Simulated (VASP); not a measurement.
Output of a VASP run:

**OSZICAR**
```
       N       E                     dE             d eps       ncg     rms          rms(c)
DAV:   1     0.864230453302E+01    0.86423E+01   -0.49080E+03   560   0.109E+03
DAV:   2    -0.180304140648E+02   -0.26673E+02   -0.24844E+02   840   0.154E+02
DAV:   3    -0.185170902336E+02   -0.48668E+00   -0.48668E+00   744   0.199E+01
DAV:   4    -0.185185727059E+02   -0.14825E-02   -0.14825E-02   824   0.119E+00
DAV:   5    -0.185185736391E+02   -0.93323E-06   -0.93328E-06   752   0.215E-02    0.576E+00
DAV:   6    -0.173522270845E+02    0.11663E+01   -0.40332E+00   584   0.118E+01    0.242E+00
DAV:   7    -0.172678325107E+02    0.84395E-01   -0.23587E-01   832   0.399E+00    0.137E+00
DAV:   8    -0.172571398727E+02    0.10693E-01   -0.11710E-02   576   0.176E+00    0.131E-01
DAV:   9    -0.172571856238E+02   -0.45751E-04   -0.68744E-05   912   0.826E-02    0.101E-01
DAV:  10    -0.172572162061E+02   -0.30582E-04   -0.85233E-05   600   0.935E-02    0.901E-03
DAV:  11    -0.172572139171E+02    0.22890E-05   -0.19103E-05   648   0.262E-02    0.246E-03
DAV:  12    -0.172572138133E+02    0.10382E-06   -0.63487E-07   416   0.747E-03
   1 F= -.13888849E+02 E0= -.13888849E+02  d E =-.138888E+02
```

**OUTCAR**
```
------------------------ aborting loop because EDIFF is reached ----------------------------------------
  FORCE on cell =-STRESS in cart. coord.  units (eV):
  Direction    XX          YY          ZZ          XY          YZ          ZX
  --------------------------------------------------------------------------------------
  Total        3.3720926      3.3720926      3.3720926      0.0000000      0.0000000     -0.0000000
  in kB      300.3319855    300.3319855    300.3319855      0.0000000      0.0000000     -0.0000000
  external PRESSURE =       0.3319855 kB  Pullay stress =     300.0000000 kB
  volume of cell :       17.99
      direct lattice vectors                 reciprocal lattice vectors
     0.000000000  2.079662362  2.079662362    -0.240423642  0.240423642  0.240423642
     2.079662362  0.000000000  2.079662362     0.240423642 -0.240423642  0.240423642
     2.079662362  2.079662362  0.000000000     0.240423642  0.240423642 -0.240423642
  FREE ENERGIE OF THE ION-ELECTRON SYSTEM (eV)
  ---------------------------------------------------
  free  energy   TOTEN  =       -17.2572138133 eV

  energy  without entropy=      -17.2572138133  energy(sigma->0) =      -17.25721381
  enthalpy is  TOTEN    =       -13.8888486752 eV   P V=        3.3683651380

 reached required accuracy - stopping structural energy minimisation
```
(Selected blocks of OUTCAR.)

File POSCAR:
```
Be2C
1
   -0.0000000000     2.0796623619     2.0796623619
    2.0796623619     0.0000000000     2.0796623619
    2.0796623619     2.0796623619     0.0000000000
Be C
2 1
Direct
  0.2500000000   0.2500000000   0.2500000000
  0.7500000000   0.7500000000   0.7500000000
  0.0000000000   0.0000000000   0.0000000000
```

Problem. Reconstruct the remaining input files.

Solution. Several could match; the one computed here: the input of the run itself, PBE GGA, plane waves, VASP's PBE PAW potentials (set 64).

INCAR:
```
SYSTEM = Be2C
PREC = Accurate; ENCUT = 620; LREAL = .False.
LASPH = .True.
EDIFF = 1E-6; NELM = 100; ALGO = Normal
ISMEAR = 0; SIGMA = 0.05
GGA = PE
IBRION = 2; NSW = 40; ISIF = 3
EDIFFG = -0.02; PSTRESS = 300
LWAVE = .False.; LCHARG = .False.
```

KPOINTS:
```
Automatic mesh
0
Gamma
9 9 9
0 0 0
```

POTCAR, in this order: Be C (PBE.64 set). Program: vasp_std.

The compound is Be2C in the antifluorite structure. It was relaxed first under an external pressure of 30 GPa.
